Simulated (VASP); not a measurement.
# CrAuS2 (P1) in VASP: notebook

CrAuS2 is run at these levels: r2SCAN; tasks: single point.

Everything below comes from runs of VASP 6.6.1. Logs are shortened: lines on timing, memory, paths and dates and some standing lists are left out, and cuts for length are marked.

## (1) The cell of the first run

The typed cell holds 4 atoms: a = 3.317 Å, b = 3.394 Å, c = 7.291 Å, α = 79.64°, β = 93.84°, γ = 60.40°.

## (2) Single point, r2SCAN, collinear spin, ferromagnetic start

POSCAR reads:

```
CrAuS2
1.0
    1.6490530000      2.8750720000     -0.1193970000
   -1.7270200000      2.9200860000     -0.0984900000
   -1.7439850000      0.7299160000      7.0417520000
Au Cr S
1 1 2
Direct
    0.8258480000      0.3370690000      0.4835270000
    0.3167850000      0.3520940000      0.0026340000
    0.9151600000      0.1298740000      0.8049490000
    0.7387890000      0.5289310000      0.1756600000
```

INCAR.step1 reads:

```
ALGO = Normal
EDIFF = 1E-4
ENCUT = 520
GGA = PE
ISMEAR = -1
ISPIN = 2
LASPH = T
LCHARG = F
LMAXMIX = 4
LREAL = F
LWAVE = T
MAGMOM = 0 2.77 -0.01 -0.03
NBANDS = 30
NELM = 150
PREC = Accurate
SIGMA = 0.1
```

INCAR.step2 reads:

```
ALGO = Normal
EDIFF = 1E-6
ENCUT = 520
ISIF = 2
ISMEAR = -1
ISPIN = 2
ISTART = 1
LASPH = T
LCHARG = F
LMAXMIX = 4
LMIXTAU = T
LORBIT = 11
LREAL = F
LWAVE = F
MAGMOM = 0 2.77 -0.01 -0.03
METAGGA = R2SCAN
NBANDS = 30
NELM = 150
PREC = Accurate
SIGMA = 0.1
```

KPOINTS reads:

```
Automatic mesh
0
Gamma
  6 6 3
  0 0 0.5
```

Potentials or basis: VASP PAW PBE potentials, release 64 (Au, Cr_pv, S).

On the command line:

```console
$ cat potpaw_PBE.64/Au/POTCAR potpaw_PBE.64/Cr_pv/POTCAR potpaw_PBE.64/S/POTCAR > POTCAR
$ cp INCAR.step1 INCAR
$ mpirun -np 1 vasp_std > vasp.out
$ cp INCAR.step2 INCAR
$ mpirun -np 1 vasp_std > vasp.out
```

OUTCAR:

```text
EDIFF = 1E-6
   ENCUT = 520
   ISIF = 2
   ISMEAR = -1
   ISPIN = 2
   ISTART = 1
   LASPH = T
   LORBIT = 11
   LREAL = F
   METAGGA = R2SCAN
   NELM = 150
   PREC = Accurate

 ion  position               nearest neighbor table
   1  0.826  0.337  0.484-   4 2.18   3 2.28
   2  0.317  0.352  0.003-   4 2.19   4 2.26   3 2.36   3 2.39   3 2.42   4 2.45
   3  0.915  0.130  0.805-   1 2.28   2 2.36   2 2.39   2 2.42
   4  0.739  0.529  0.176-   1 2.18   2 2.19   2 2.26   2 2.45

  LATTYP: Found a triclinic cell.
 ALAT       =     3.3165751078
 B/A-ratio  =     1.0180495533
 C/A-ratio  =     2.2519054448
 COS(alpha) =     0.0042814959
 COS(beta)  =     0.2897591038
 COS(gamma) =     0.4858277576

  Lattice vectors:

 A1 = (   1.6490530000,   2.8750720000,  -0.1193970000)
 A2 = (   3.3760730000,  -0.0450140000,  -0.0209070000)
 A3 = (   0.0169650000,   2.1901700000,  -7.1402420000)

Analysis of symmetry for initial positions (statically):
=====================================================================
 Subroutine PRICEL returns:
 Original cell was already a primitive cell.

 Routine SETGRP: Setting up the symmetry group for a
 triclinic supercell.

 Subroutine GETGRP returns: Found  1 space group operations
 (whereof  1 operations were pure point group operations)
 out of a pool of  2 trial point group operations.

The static configuration has the point symmetry C_1 .

Analysis of symmetry for dynamics (positions and initial velocities):
=====================================================================
 Subroutine PRICEL returns:
 Original cell was already a primitive cell.

 Routine SETGRP: Setting up the symmetry group for a
 triclinic supercell.

 Subroutine GETGRP returns: Found  1 space group operations
 (whereof  1 operations were pure point group operations)
 out of a pool of  2 trial point group operations.

The dynamic configuration has the point symmetry C_1 .

Analysis of structural, dynamic, and magnetic symmetry:
=====================================================================
 Subroutine PRICEL returns:
 Original cell was already a primitive cell.

 Routine SETGRP: Setting up the symmetry group for a
 triclinic supercell.

 Subroutine GETGRP returns: Found  1 space group operations
 (whereof  1 operations were pure point group operations)
 out of a pool of  2 trial point group operations.

The overall configuration has the point symmetry C_1 .

 Subroutine INISYM returns: Found  1 space group operations
 (whereof  1 operations are pure point group operations),
 and found     1 'primitive' translations

----------------------------------------------------------------------------------------

                                     Primitive cell

  volume of cell :      69.0280

  direct lattice vectors                    reciprocal lattice vectors
     1.649053000  2.875072000 -0.119397000     0.298928114  0.178666788  0.055513798
    -1.727020000  2.920086000 -0.098490000    -0.294557177  0.165208251 -0.090075800
    -1.743985000  0.729916000  7.041752000     0.000948654  0.005340097  0.141691530

  length of vectors
     3.316575108  3.393994786  7.291126955     0.352649429  0.349530179  0.141795297

  position of ions in fractional coordinates (direct lattice)
     0.825848000  0.337069000  0.483527000
     0.316785000  0.352094000  0.002634000
     0.915160000  0.129874000  0.804949000
     0.738789000  0.528931000  0.175660000

  ion indices of the primitive-cell ions
   primitive index   ion index
                 1           1
                 2           2
                 3           3
                 4           4

----------------------------------------------------------------------------------------

 KPOINTS: Automatic mesh

Automatic generation of k-mesh.
 Grid dimensions read from file:
 generate k-points for:    6    6    3

 Generating k-lattice:

  Cartesian coordinates                     Fractional coordinates (reciprocal lattice)
     0.049821352  0.029777798  0.009252300     0.166666667 -0.000000000  0.000000000
    -0.049092863  0.027534708 -0.015012633     0.000000000  0.166666667 -0.000000000
     0.000316218  0.001780032  0.047230510     0.000000000  0.000000000  0.333333333

  Length of vectors
     0.058774905  0.058255030  0.047265099

  Shift w.r.t. Gamma in fractional coordinates (k-lattice)
     0.000000000  0.000000000  0.500000000

 Subroutine IBZKPT returns following result:
 ===========================================

 Found     56 irreducible k-points:

 Following reciprocal coordinates:
            Coordinates               Weight
  0.000000  0.000000  0.166667      2.000000
  0.166667  0.000000  0.166667      2.000000
  0.333333  0.000000  0.166667      2.000000
  0.500000  0.000000  0.166667      2.000000
 -0.333333  0.000000  0.166667      2.000000
 -0.166667 -0.000000  0.166667      2.000000
[... 16 lines left out ...]
 -0.333333  0.500000  0.166667      2.000000
 -0.166667  0.500000  0.166667      2.000000
 [... further k-points ...]
   k-points           NKPTS =     56   k-points in BZ     NKDIM =     56   number of bands    NBANDS=     30
   number of dos      NEDOS =    301   number of ions     NIONS =      4
   total plane-waves  NPLWV =  42336
   dimension x,y,z NGX =    28 NGY =   28 NGZ =   54
   dimension x,y,z NGXF=    56 NGYF=   56 NGZF=  108
   ions per type =               1   1   2
   NGX,Y,Z   is equivalent  to a cutoff of  14.04, 13.72, 12.31 a.u.
   NGXF,Y,Z  is equivalent  to a cutoff of  28.07, 27.43, 24.63 a.u.
 SYSTEM =  unknown system
   PREC   = accura    normal or accurate (medium, high low for compatibility)
   ISTART =      1    job   : 0-new  1-cont  2-samecut
   ICHARG =      0    charge: 1-file 2-atom 10-const
   ISPIN  =      2    spin polarized calculation?
   LNONCOLLINEAR =      F non collinear calculations
   LSORBIT =      F    spin-orbit coupling
   LASPH  =      T    aspherical Exc in radial PAW
   ENCUT  =  520.0 eV  38.22 Ry    6.18 a.u.   6.17  6.31 13.56*2*pi/ulx,y,z
   NELM   =    150;   NELMIN=  2; NELMDL=  0     # of ELM steps
   EDIFF  = 0.1E-05   stopping-criterion for ELM
   LREAL  =      F    real-space projection
   EDIFFG = 0.1E-04   stopping-criterion for IOM
   NSW    =      0    number of steps for IOM
   IBRION =     -1    ionic relax: 0-MD 1-quasi-New 2-CG
   NFREE  =      0    steps in history (QN), initial steepest desc. (CG)
   ISIF   =      2    stress and relaxation
   ISYM   =      2    0-nonsym 1-usesym 2-fastsym
   POTIM  = 0.5000    time-step for ionic-motion
   TEBEG  =    0.0;   TEEND  =   0.0 temperature during run
   PSTRESS=    0.0 pullay stress
   NELECT =      35.0000    total number of electrons
   NUPDOWN=      -1.0000    fix difference up-down
   EMIN   =  10.00;   EMAX   =-10.00  energy-range for DOS
   EFERMI =   0.00;   METHOD = LEGACY
   ISMEAR =    -1;   SIGMA  =   0.10  broadening in eV -4-tet -1-fermi 0-gaus
   EFERMI_NEDOS =   21; number of points for ismear=-14 and -15
   IALGO  =     38    algorithm
   IMIX   =      4    mixing-type and parameters
     AMIX     =   0.40;   BMIX     =  1.00
     AMIX_MAG =   1.60;   BMIX_MAG =  1.00
  volume/ion in A,a.u.               =      17.26       116.46
  Fermi-wavevector in a.u.,A,eV,Ry     =   1.305436  2.466917 23.186564  1.704164
  Thomas-Fermi vector in A             =   2.436306
   LORBIT       =     11    0 simple, 1 ext, 2 COOP (PROOUT), +10 PAW based schemes
   METAGGA = R2SCAN    functional components
   LHFCALC =     F    Hartree Fock is set to
   AEXX    =    0.0000 exact exchange contribution
   IVDW    =     0    specifies the selected vdW correction
   LEPSILON=     F    determine dielectric tensor
   LRPA    =     F    only Hartree local field effects (RPA)
 spin polarized calculation
  energy-cutoff  :      520.00
  volume of cell :       69.03
 maximum number of plane-waves:      1872
 NGX is ok and might be reduce to    28
   NGX = 13   NGY = 13   NGZ = 27

 number of electron      35.0000000 magnetization       2.9930615

 Free energy of the ion-electron system (eV)
  ---------------------------------------------------
  ext. energy  EPLUGINS =         0.00000000
  ---------------------------------------------------
  free energy    TOTEN  =       -84.14348475 eV

  energy without entropy =      -84.13976647  energy(sigma->0) =      -84.14162561

 E-fermi :   7.2410     XC(G=0): -11.6645

 val. band max:        7.0474705242   @ k =   0.0000   0.0000   0.5000
 cond. band min:       7.5558207329   @ k =  -0.0000  -0.3333   0.1667
 fundamental gap:      0.5083502087
 Fermi energy:         7.2410415406

 spin component 1

 k-point     1 :       0.0000    0.0000    0.1667
  band No.  band energies     occupation
      1     -39.2480      1.00000
      2     -39.2438      1.00000
      3     -39.2322      1.00000
      4      -8.9502      1.00000
      5      -7.2291      1.00000
      6      -1.5054      1.00000
[... 757 lines left out ...]
     28      16.2079      0.00000
     29      17.1579      0.00000

 [... further k-points ...]

 spin component 2

 k-point     1 :       0.0000    0.0000    0.1667
  band No.  band energies     occupation
      1     -35.6822      1.00000
      2     -35.5450      1.00000
      3     -35.4871      1.00000
      4      -8.8927      1.00000
      5      -7.2245      1.00000
      6      -1.2554      1.00000
[... 757 lines left out ...]
     28      16.8391      0.00000
     29      17.5865      0.00000

 [... further k-points ...]

 [bands above 29 left out]

------------------------ aborting loop because EDIFF is reached ----------------------------------------

  FORCE on cell =-STRESS in cart. coord.  units (eV):
  Direction    XX          YY          ZZ          XY          YZ          ZX
  --------------------------------------------------------------------------------------
  -------------------------------------------------------------------------------------
  Total        3.1932081      5.9817688      6.3622246      1.2501767      2.1386029     -0.9610373
  in kB       74.1160880    138.8400924    147.6706775     29.0172771     49.6381305    -22.3061950
  external PRESSURE =     120.2089526 kB  Pullay stress =       0.0000000 kB

 VOLUME and BASIS-vectors are now :
 -----------------------------------------------------------------------------
  energy-cutoff  :      520.00
  volume of cell :       69.03
      direct lattice vectors                 reciprocal lattice vectors
     1.649053000  2.875072000 -0.119397000     0.298928114  0.178666788  0.055513798
    -1.727020000  2.920086000 -0.098490000    -0.294557177  0.165208251 -0.090075800
    -1.743985000  0.729916000  7.041752000     0.000948654  0.005340097  0.141691530

 POSITION                                       TOTAL-FORCE (eV/Angst)
 -----------------------------------------------------------------------------------
     -0.06352      3.71158      3.27308         0.019487     -0.060706      1.373316
     -0.09027      1.94085     -0.05395         1.008176     -1.001571     -1.796123
     -0.11897      3.59794      5.54619        -0.124675     -0.297536      0.870109
     -0.00152      3.79681      1.09665        -0.902989      1.359814     -0.447302
 -----------------------------------------------------------------------------------
    total drift:                                0.004375     -0.000705     -0.014352

  FREE ENERGIE OF THE ION-ELECTRON SYSTEM (eV)
  ---------------------------------------------------
  free  energy   TOTEN  =       -84.1434847462 eV

  energy  without entropy=      -84.1397664725  energy(sigma->0) =      -84.14162561

 total charge

# of ion       s       p       d       tot
------------------------------------------
    1        0.667   0.342   8.789   9.798
    2        0.446   6.342   4.146  10.935
    3        1.311   2.471   0.000   3.783
    4        1.313   2.522   0.000   3.835
--------------------------------------------------
tot          3.737  11.677  12.936  28.350

 magnetization (x)

# of ion       s       p       d       tot
------------------------------------------
    1        0.021   0.012  -0.008   0.025
    2        0.062   0.043   2.769   2.874
    3       -0.001  -0.025   0.000  -0.026
    4       -0.005  -0.052   0.000  -0.057
--------------------------------------------------
tot          0.078  -0.022   2.761   2.816
```

Run time: 7.7 min. Hardware: 1 thread of Intel Xeon 6975P-C (Granite Rapids), shared host; peak memory 0.37 GiB.

Results:

| Item | Value |
| --- | --- |
| Free energy | -84.1435 eV |
| Pressure | 12.0 GPa |
| Largest force | 2.290 eV/Å |
| Band gap on the k mesh | 0.51 eV (least direct gap 1.21 eV) |
| Net moment | 2.99 μB per cell |
| Site moments | Au +0.03; Cr +2.87; S -0.03, -0.06 μB |
| Valence electrons inside the program's atomic spheres | Au 9.80; Cr 10.94; S 3.78, 3.83 |

Forces in eV/Å, atoms in the order of the input:
```
Au   0.019 -0.061  1.373
Cr   1.008 -1.002 -1.796
S   -0.125 -0.298  0.870
S   -0.903  1.360 -0.447
```

Stress tensor (GPa, compression positive):
```
 7.41  2.90 -2.23
 2.90 13.88  4.96
-2.23  4.96 14.77
```

Caveat: the stress differs along the axes, from 7 to 15 GPa; the PAW data sets were made with another functional, which shifts forces and pressure a little; spin-orbit coupling is left out, which moves the levels of the heavy elements; a shifted mesh leaves out Γ, where band edges can lie; a cell with one magnetic atom can't hold antiferromagnetic order, which such compounds often take. A k mesh can miss the band edges.

## (3) Single point, r2SCAN

POSCAR is that of step 2.

INCAR.step1 reads:

```
PREC = Accurate
ENCUT = 520
ISMEAR = -1
SIGMA = 0.1
LREAL = False
LASPH = True
NELM = 100
NBANDS = 26
GGA = PE
ALGO = Normal
EDIFF = 1E-4
LWAVE = True
LCHARG = False
```

INCAR.step2 reads:

```
PREC = Accurate
ENCUT = 520
EDIFF = 1E-6
ISMEAR = -1
SIGMA = 0.1
LREAL = False
LASPH = True
NELM = 100
ALGO = Normal
ISIF = 2
LWAVE = False
LCHARG = False
METAGGA = R2SCAN
LMIXTAU = True
NBANDS = 26
ISTART = 1
```

KPOINTS is that of step 2.

Potentials or basis: VASP PAW PBE potentials, release 64 (Au, Cr_pv, S).

On the command line:

```console
$ cat potpaw_PBE.64/Au/POTCAR potpaw_PBE.64/Cr_pv/POTCAR potpaw_PBE.64/S/POTCAR > POTCAR
$ cp INCAR.step1 INCAR
$ mpirun -np 1 vasp_std > vasp.out
$ cp INCAR.step2 INCAR
$ mpirun -np 1 vasp_std > vasp.out
```

Wall time 4.5 min (1 thread of Intel Xeon 6975P-C (Granite Rapids), shared host); peak memory 0.27 GiB.

It converged, with:

| Quantity | Value |
| --- | --- |
| Free energy | -82.6703 eV |
| Pressure | 3.1 GPa |
| Largest force | 1.827 eV/Å |
| Band gap on the k mesh | zero (an odd number of electrons rules out a gap without spin polarisation) |

Forces on the atoms (eV/Å):
```
Au  -0.002 -0.037  1.320
Cr   0.344 -0.563 -1.704
S    0.077 -0.294  1.132
S   -0.418  0.894 -0.747
```

Stress tensor (GPa, compression positive):
```
-4.78  1.87 -1.50
 1.87  0.16  4.48
-1.50  4.48 13.92
```

Levels at points of the mesh, in eV from the Fermi level:
| k point | band 15 | band 16 | band 17 | band 18 | band 19 | band 20 |
| --- | --- | --- | --- | --- | --- | --- |
| (0.00, 0.00, 0.50) | -0.94 | -0.82 | -0.29 | -0.17 | 0.07 | 2.16 |
| (0.50, 0.00, 0.50) | -2.87 | -1.93 | -0.63 | 0.03 | 0.37 | 2.07 |
| (0.00, 0.50, 0.50) | -1.73 | -1.54 | -0.93 | 0.01 | 0.37 | 1.48 |
| (0.50, 0.50, 0.50) | -2.76 | -1.95 | -0.78 | 0.00 | 0.29 | 2.20 |

Caveat: the k points lie up to 0.37 Å⁻¹ apart, too coarse for converged energies and pressures of a metal; the PAW data sets were made with another functional, which shifts forces and pressure a little; spin-orbit coupling is left out, which moves the levels of the heavy elements; an odd number of electrons without spin polarisation forces a metal; a magnetic or distorted state may lie lower; the run has no spin polarisation. Spin polarisation is off, so any magnetic state and its effect on volume and gap are missing.
